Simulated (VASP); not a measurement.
The system is HfTeSe.

```
Hf Te Se
1.0
     3.96200    0.00000    0.00000
     0.00000    3.96200    0.00000
     0.00000    0.00000    8.70024
Hf Te Se
2 2 2
Cartesian
  0.0000 1.9810 6.3180
  1.9810 0.0000 2.3823
  1.9810 1.9810 0.0000
  0.0000 0.0000 0.0000
  0.0000 1.9810 3.3049
  1.9810 0.0000 5.3954
```

The cell was built by a generator and needn't be a form met in nature.

| Quantity | Value |
| --- | --- |
| Program | VASP 6.6.1 |
| Task | relaxation of cell and atoms |
| Functional | PBE |
| Potentials or basis | VASP PAW PBE potentials, release 64 (Hf_pv, Te, Se) |
| Cutoff | 520 eV |
| k mesh | 4 × 4 × 2 |
| Occupations | gaussian, width 0.15 eV |
| Spin | no spin polarisation |

At the start: pressure 4.2 GPa; volume 22.76 Å³/atom.

**Question.** How do energy, volume and symmetry change on relaxing?

**Answer.** Over 13 steps the energy falls by 278.2 meV/atom and the volume is 25.08 Å³/atom (+10.2 %); space group P4/nmm (No. 129, to 0.05 Å).

Step by step:
```csv
step,energy change (eV),largest force (eV/Å),pressure (GPa),volume (Å³)
1,0.0000,0.2554,4.23,136.57
2,-0.8612,0.2120,-2.91,148.14
3,-1.0436,0.7928,-4.61,153.07
4,-1.1249,1.4284,-5.74,162.40
5,-1.1300,1.1142,-5.24,157.46
6,-1.3227,1.9159,5.13,145.24
7,-1.4921,1.4944,0.05,150.05
8,-1.6560,0.2505,0.75,148.43
9,-1.6595,0.0633,0.88,148.16
10,-1.6640,0.1526,-0.48,151.12
11,-1.6655,0.1221,-0.20,150.23
12,-1.6655,0.1123,-0.08,150.00
13,-1.6694,0.0741,0.04,150.50
```

Final structure:
```xyz
6
Lattice="4.5554 0.0000 0.0000 0.0000 4.5554 0.0000 0.0000 0.0000 7.2522" Properties=species:S:1:pos:R:3 pbc="T T T"
Hf    0.0000    2.2777    5.3738
Hf    2.2777    0.0000    1.8783
Te    2.2777    2.2777    0.0000
Te    0.0000    0.0000    0.0000
Se    4.5554    2.2777    2.6992
Se    2.2777    4.5554    4.5529
```

Caveat: the k mesh is coarse (spacing up to 0.40 Å⁻¹), so the values aren't converged.

The PBE cell relaxation behind this (6 atoms in its input) took 74 s (wall time) on 2 MPI ranks of AMD EPYC 9R45 (Zen 5). Command: `mpirun -np 2 vasp_std > vasp.out`. The host was shared with other jobs.
